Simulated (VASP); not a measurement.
# AsSeI (P1) in VASP: notebook, part 2 of 2

VASP 6.6.1. Earlier steps stand in the parts before.

### Step 3. Single point, PBE

INCAR

```
PREC     = Accurate       # precision mode
ENCUT    = 520            # plane-wave cutoff, eV
EDIFF    = 1E-6           # SCF threshold, eV
ISMEAR   = 0              # smearing method
SIGMA    = 0.1            # smearing width, eV
LREAL    = False          # projectors in reciprocal space
LASPH    = True           # aspherical terms in the spheres
NELM     = 100            # most SCF steps
ALGO     = Normal         # electronic algorithm
ISIF     = 2              # what is computed and relaxed
LWAVE    = False          # write WAVECAR
LCHARG   = False          # write CHGCAR
GGA      = PE             # functional
NBANDS   = 48             # bands
```

KPOINTS

```
Automatic mesh
0
Gamma
  2 4 2
```

POSCAR

```
AsSeI
1.0
    8.7243210000      0.0092340000      0.0244030000
    0.0043760000      4.1307360000     -0.0081590000
   -0.6242550000     -0.0196860000      9.6973940000
Se I As
4 4 4
Direct
    0.0080466681      0.1276632208      0.1843627516
    0.4288461873      0.5363883160      0.2960729716
    0.8956887660      0.9149549318      0.8232279336
    0.5825612344      0.4241495577      0.7087380790
    0.2827407757      0.4694729025      0.9162068393
    0.2681469657      1.0315710491      0.5845645745
    0.7072435843      0.4600912758      0.0887576621
    0.7359798232      0.9729114615      0.4006114291
    0.4604574403      0.0929123255      0.0947450963
    0.1176251378      0.6011010091      0.3600898321
    0.6090123504      0.8955062622      0.8578977720
    0.8710101641      0.3072370942      0.6601256468
```

Potentials or basis: VASP PAW PBE potentials, release 64 (Se, I, As).

On the command line:

```
$ cat potpaw_PBE.64/Se/POTCAR potpaw_PBE.64/I/POTCAR potpaw_PBE.64/As/POTCAR > POTCAR
$ mpirun -np 1 vasp_std > vasp.out
```

OUTCAR:

```text
PREC = Accurate
   ENCUT = 520
   EDIFF = 1E-6
   ISMEAR = 0
   LREAL = False
   LASPH = True
   NELM = 100
   ISIF = 2
   GGA = PE

 ion  position               nearest neighbor table
   1  0.008  0.128  0.184-  10 2.73   7 3.05
   2  0.429  0.536  0.296-   9 2.70  10 2.83
   3  0.896  0.915  0.823-  12 2.27  11 2.55
   4  0.583  0.424  0.709-  11 2.43  11 2.63  12 2.63
   5  0.283  0.469  0.916-   9 2.74
   6  0.268  0.032  0.585-  10 3.04
[... 831 lines left out ...]
  external PRESSURE =      14.1701305 kB  Pullay stress =       0.0000000 kB

 VOLUME and BASIS-vectors are now :
 -----------------------------------------------------------------------------
  energy-cutoff  :      520.00
  volume of cell :      349.53
      direct lattice vectors                 reciprocal lattice vectors
     8.724321000  0.009234000  0.024403000     0.114601579 -0.000106835  0.007377086
     0.004376000  4.130736000 -0.008159000    -0.000257560  0.242088819  0.000474868
    -0.624255000 -0.019686000  9.697394000    -0.000288606  0.000203953  0.103102323

 POSITION                                       TOTAL-FORCE (eV/Angst)
 -----------------------------------------------------------------------------------
     -0.04433      0.52379      1.78699         1.612749     -0.552920      1.141421
      3.55891      2.21381      2.87722        -1.626526     -0.060113     -0.166834
      7.30438      3.77150      7.99756         0.183938     -0.867954      1.092890
      4.64187      1.74348      6.88367         0.448241     -0.199257     -1.270447
      1.89683      1.92384      8.88789        -0.176519      0.137339      0.096823
      1.97462      0.12138      5.67504        -0.700873     -0.174022     -0.460086
      6.11683      1.90530      0.87422         0.903584      0.449590     -0.237030
      6.17510      4.01775      3.89491         0.152477     -0.132021      1.418062
      3.95844      0.38618      0.92926        -1.395189      0.321946      1.270307
      0.80404      2.47699      3.48990         0.807682      0.053295     -1.399996
      4.78159      3.68783      8.32693         0.415717     -0.026586      0.115833
      7.18823      1.26416      6.42025        -0.625281      1.050704     -1.600943
 -----------------------------------------------------------------------------------
    total drift:                                0.000086     -0.000171      0.000117

  FREE ENERGIE OF THE ION-ELECTRON SYSTEM (eV)
  ---------------------------------------------------
  free  energy   TOTEN  =       -36.7314094499 eV

  energy  without entropy=      -36.7083688036  energy(sigma->0) =      -36.71988913
```

OSZICAR:

```text
N       E                     dE             d eps       ncg     rms          rms(c)
DAV:   1     0.393088173735E+03    0.39309E+03   -0.28277E+04  1152   0.125E+03
DAV:   2    -0.397597941670E+00   -0.39349E+03   -0.38114E+03  1496   0.197E+02
DAV:   3    -0.369488426321E+02   -0.36551E+02   -0.35739E+02  1352   0.639E+01
DAV:   4    -0.378240481173E+02   -0.87521E+00   -0.86880E+00  1320   0.111E+01
DAV:   5    -0.378459946925E+02   -0.21947E-01   -0.21943E-01  1472   0.184E+00    0.121E+01
DAV:   6    -0.367680336511E+02    0.10780E+01   -0.24975E+00  1288   0.636E+00    0.853E+00
DAV:   7    -0.367511926750E+02    0.16841E-01   -0.91834E-01  1184   0.351E+00    0.411E+00
DAV:   8    -0.367402931498E+02    0.10900E-01   -0.28900E-01  1328   0.185E+00    0.136E+00
DAV:   9    -0.367318880107E+02    0.84051E-02   -0.66382E-02  1280   0.855E-01    0.755E-01
DAV:  10    -0.367313189921E+02    0.56902E-03   -0.10050E-02  1216   0.389E-01    0.363E-01
DAV:  11    -0.367314030368E+02   -0.84045E-04   -0.22650E-03  1280   0.165E-01    0.823E-02
DAV:  12    -0.367313873539E+02    0.15683E-04   -0.20617E-04  1256   0.594E-02    0.504E-02
DAV:  13    -0.367314025200E+02   -0.15166E-04   -0.70999E-05  1224   0.302E-02    0.274E-02
DAV:  14    -0.367314089961E+02   -0.64760E-05   -0.13090E-05  1248   0.153E-02    0.622E-03
DAV:  15    -0.367314094499E+02   -0.45381E-06   -0.13831E-06   592   0.484E-03
   1 F= -.36731409E+02 E0= -.36719889E+02  d E =-.230406E-01
```

It took 2.5 min on 1 thread of Intel Xeon Platinum 8559C (Emerald Rapids), shared host; peak memory 0.49 GiB.

Results:

| Item | Value |
| --- | --- |
| Free energy | -36.7314 eV |
| Pressure | 1.4 GPa |
| Largest force | 2.052 eV/Å |
| Band gap on the k mesh | none (metal or under the smearing width) |

Forces in eV/Å, atoms in the order of the input:
```
Se   1.613 -0.553  1.141
Se  -1.627 -0.060 -0.167
Se   0.184 -0.868  1.093
Se   0.448 -0.199 -1.270
I   -0.177  0.137  0.097
I   -0.701 -0.174 -0.460
I    0.904  0.450 -0.237
I    0.152 -0.132  1.418
As  -1.395  0.322  1.270
As   0.808  0.053 -1.400
As   0.416 -0.027  0.116
As  -0.625  1.051 -1.601
```

Stress tensor (GPa, compression positive):
```
 0.79  1.14 -0.15
 1.14  0.86 -0.86
-0.15 -0.86  2.61
```

Caveat: the k mesh is coarse (spacing up to 0.38 Å⁻¹), so the values aren't converged; forces of over 1 eV/Å show positions far from the minimum, so gaps and moduli don't describe the material at rest. Spin-orbit coupling is left out, which matters for the levels of I.

### Step 4. Single point, PBE

INCAR

```
SYSTEM = AsSeI
  PREC = Accurate
  ENCUT = 520
  EDIFF = 1E-6
  ISMEAR = 0
  SIGMA = 0.1
  LREAL = .False.
  LASPH = .True.
  NELM = 100
  ALGO = Normal
  ISIF = 2
  LWAVE = .False.
  LCHARG = .True.
  GGA = PE
  LELF = .True.
  LVHAR = .True.
  NBANDS = 48
```

KPOINTS

```
Automatic mesh
0
Gamma
  2 4 2
  0 0 0
```

POSCAR

```
AsSeI
1.0
    8.7243210000      0.0092340000      0.0244030000
    0.0043760000      4.1307360000     -0.0081590000
   -0.6242550000     -0.0196860000      9.6973940000
Se I As
4 4 4
Direct
   -0.0425351214      0.1531803438      0.1890577802
    0.4457796615      0.5652563615      0.3001184200
    0.9107540464      0.8897414249      0.8219464187
    0.5651625452      0.4361945755      0.7066619393
    0.2756176842      0.4680323221      0.9106987689
    0.2800270282      1.0611002361      0.5901002906
    0.7135763863      0.4564662664      0.0942194268
    0.7206766124      0.9716018317      0.3966469371
    0.5073845508      0.0822428465      0.1042708293
    0.1057651761      0.5187373909      0.3441964296
    0.6043634888      0.9097016409      0.8473539359
    0.8856553657      0.3034114180      0.6687802812
```

On the command line:

```
$ cat potpaw_PBE.64/Se/POTCAR potpaw_PBE.64/I/POTCAR potpaw_PBE.64/As/POTCAR > POTCAR
$ mpirun -np 1 vasp_std > vasp.out
```

Wall time 2.8 min (1 thread of Intel Xeon Platinum 8559C (Emerald Rapids), shared host); peak memory 0.5 GiB.

The run converged. Its results:

- Free energy: -34.1072 eV
- Pressure: 3.7 GPa
- Largest force: 4.199 eV/Å
- Band gap on the k mesh: none (metal or under the smearing width)

Forces in eV/Å, atoms in the order of the input:
```
Se   3.151 -0.702  1.259
Se  -1.648 -0.410 -0.194
Se  -0.277 -0.627  0.925
Se   1.011 -0.102 -1.021
I    0.009  0.165  0.681
I   -1.022 -0.381 -1.041
I    2.081  2.969 -1.599
I   -0.256 -0.560  1.257
As  -3.867 -1.238  1.070
As   0.778 -0.131 -0.372
As   0.573 -0.036  0.290
As  -0.532  1.053 -1.254
```

Stress tensor (GPa, compression positive):
```
 3.72  1.91 -0.40
 1.91  3.88 -1.24
-0.40 -1.24  3.55
```

Levels at points of the mesh, in eV from the Fermi level:
| k point | band 33 | band 34 | band 35 | band 36 | band 37 | band 38 | band 39 | band 40 |
| --- | --- | --- | --- | --- | --- | --- | --- | --- |
| (0.00, 0.00, 0.00) | -0.69 | -0.57 | -0.30 | -0.08 | 0.13 | 0.26 | 0.39 | 0.73 |
| (0.50, 0.00, 0.00) | -0.68 | -0.57 | -0.48 | -0.20 | 0.01 | 0.31 | 0.49 | 0.61 |
| (0.00, 0.50, 0.00) | -0.95 | -0.89 | -0.67 | -0.49 | 0.50 | 0.82 | 0.86 | 1.46 |
| (0.50, 0.50, 0.00) | -0.94 | -0.83 | -0.59 | -0.08 | 0.64 | 1.06 | 1.22 | 1.42 |
| (0.00, 0.00, 0.50) | -0.79 | -0.62 | -0.53 | -0.13 | 0.08 | 0.34 | 0.52 | 0.72 |
| (0.50, 0.00, 0.50) | -0.71 | -0.48 | -0.37 | -0.28 | -0.17 | 0.00 | 0.34 | 0.65 |
| (0.00, 0.50, 0.50) | -0.87 | -0.72 | -0.49 | -0.22 | 0.53 | 0.71 | 0.91 | 1.15 |
| (0.50, 0.50, 0.50) | -0.90 | -0.70 | -0.42 | 0.09 | 0.62 | 1.01 | 1.09 | 1.30 |

Caveat: the k mesh is coarse (spacing up to 0.38 Å⁻¹), so the values aren't converged; forces of over 1 eV/Å show positions far from the minimum, so gaps and moduli don't describe the material at rest.
